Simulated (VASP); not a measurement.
All values below come from AM05 GGA, VASP's PBE PAW potentials (set 64) (plane waves; VASP).

VASP input:

File KPOINTS:
```
k-points along high-symmetry lines
15
Line-mode
Reciprocal
  0.000000   0.000000   0.000000 ! GAMMA
  0.500000   0.000000   0.500000 ! X

  0.500000   0.000000   0.500000 ! X
  0.625000   0.250000   0.625000 ! U

  0.375000   0.375000   0.750000 ! K
  0.000000   0.000000   0.000000 ! GAMMA

  0.000000   0.000000   0.000000 ! GAMMA
  0.500000   0.500000   0.500000 ! L

  0.500000   0.500000   0.500000 ! L
  0.500000   0.250000   0.750000 ! W

  0.500000   0.250000   0.750000 ! W
  0.500000   0.000000   0.500000 ! X
```

### POSCAR
```
Mg2Si
1
    0.0000000000     3.1624575719     3.1624575719
    3.1624575719     0.0000000000     3.1624575719
    3.1624575719     3.1624575719     0.0000000000
Mg Si
2 1
Direct
  0.2500000000   0.2500000000   0.2500000000
  0.7500000000   0.7500000000   0.7500000000
  0.0000000000   0.0000000000   0.0000000000
```

**INCAR**
```
LREAL=.FALSE.   # projection in real space or not
SYSTEM=Mg2Si
LWAVE=.FALSE.
NELM=100   # most electronic steps
ICHARG=11
GGA=AM
LORBIT=11   # lm-projected
LCHARG=.FALSE.
ALGO=Normal   # blocked Davidson
PREC=Accurate
EDIFF=1E-7   # SCF stop (eV)
SIGMA=0.05   # width (eV)
ISMEAR=0
LASPH=.TRUE.   # aspherical one-centre terms
ENCUT=520   # plane-wave cut-off (eV)
```

POTCAR, in this order: Mg Si (PBE.64 set). Program: vasp_std. Read from the step before: CHGCAR.

The run wrote:

### OUTCAR
```
 ion  position               nearest neighbor table
   1  0.250  0.250  0.250-   3 2.74   3 2.74   3 2.74   3 2.74   2 3.16   2 3.16   2 3.16   2 3.16
                             2 3.16   2 3.16
   2  0.750  0.750  0.750-   3 2.74   3 2.74   3 2.74   3 2.74   1 3.16   1 3.16   1 3.16   1 3.16
                             1 3.16   1 3.16
   3  0.000  0.000  0.000-   1 2.74   2 2.74   2 2.74   2 2.74   2 2.74   1 2.74   1 2.74   1 2.74
  LATTYP: Found a face centered cubic cell.
 ALAT       =     6.3249151438
 Subroutine PRICEL returns:
 Original cell was already a primitive cell.
 Subroutine GETGRP returns: Found 48 space group operations
The static configuration has the point symmetry O_h .
The dynamic configuration has the point symmetry O_h .
 Subroutine INISYM returns: Found 48 space group operations
   k-points           NKPTS =     90   k-points in BZ     NKDIM =     90   number of bands    NBANDS=      8
   number of dos      NEDOS =    301   number of ions     NIONS =      3
   total plane-waves  NPLWV =  46656
   dimension x,y,z NGX =    36 NGY =   36 NGZ =   36
   dimension x,y,z NGXF=    72 NGYF=   72 NGZF=   72
   ions per type =               2   1
   PREC   = accura    normal or accurate (medium, high low for compatibility)
   ISTART =      0    job   : 0-new  1-cont  2-samecut
   ICHARG =     11    charge: 1-file 2-atom 10-const
   ISPIN  =      1    spin polarized calculation?
   LNONCOLLINEAR =      F non collinear calculations
...
```

File OSZICAR:
```
       N       E                     dE             d eps       ncg     rms          rms(c)
DAV:   1     0.530876922607E+01    0.53088E+01   -0.27976E+03  1440   0.721E+02
DAV:   2    -0.769540260681E+01   -0.13004E+02   -0.12615E+02  1968   0.626E+01
DAV:   3    -0.804530472649E+01   -0.34990E+00   -0.30496E+00  1896   0.103E+01
DAV:   4    -0.804756736446E+01   -0.22626E-02   -0.22542E-02  2280   0.831E-01
DAV:   5    -0.804757465435E+01   -0.72899E-05   -0.72897E-05  1984   0.346E-02
DAV:   6    -0.804757472753E+01   -0.73183E-07   -0.72952E-07  2216   0.262E-03
   1 F= -.80475747E+01 E0= -.80469819E+01  d E =-.118570E-02
```

File OUTCAR:
```
 val. band max:        3.6637500560   @ k =   0.0000   0.0000   0.0000

 cond. band min:       3.7760965590   @ k =   0.5000   0.0000   0.5000



 k-point     1 :       0.0000    0.0000    0.0000
  band No.  band energies     occupation
      1      -5.4969      2.00000
      2       3.6637      1.93555
      3       3.6638      1.93555
      4       3.6638      1.93555
      5       5.5943      0.00000
      6       6.2092      0.00000
      7       6.2092      0.00000
      8       6.2092      0.00000

 k-point     2 :       0.0357    0.0000    0.0357
  band No.  band energies     occupation
      1      -5.4813      2.00000
      2       3.5432      2.00000
      3       3.6087      1.99934
      4       3.6087      1.99934
      5       5.7231      0.00000
      6       6.1600      0.00000
      7       6.2861      0.00000
      8       6.2861      0.00000

 k-point     3 :       0.0714    0.0000    0.0714
  band No.  band energies     occupation
      1      -5.4344      2.00000
      2       3.2493      2.00000
      3       3.4616      2.00000
      4       3.4616      2.00000
      5       6.0238      0.00000
      6       6.0322      0.00000
      7       6.4980      0.00000
      8       6.4980      0.00000

 k-point     4 :       0.1071    0.0000    0.1071
  band No.  band energies     occupation
      1      -5.3567      2.00000
      2       2.8773      2.00000
      3       3.2595      2.00000
      4       3.2595      2.00000
      5       5.8266      0.00000
      6       6.3776      0.00000
      7       6.8068      0.00000
      8       6.8068      0.00000

 k-point     5 :       0.1429    0.0000    0.1429
  band No.  band energies     occupation
      1      -5.2491      2.00000
      2       2.4758      2.00000
      3       3.0340      2.00000
      4       3.0340      2.00000
      5       5.5960      0.00000
      6       6.5272      0.00000
      7       7.1784      0.00000
      8       7.1785      0.00000
...
```

The density is held fixed in this step, so its total energy and stress have no physical meaning.

The compound is Mg2Si in the antifluorite structure. It was relaxed first.
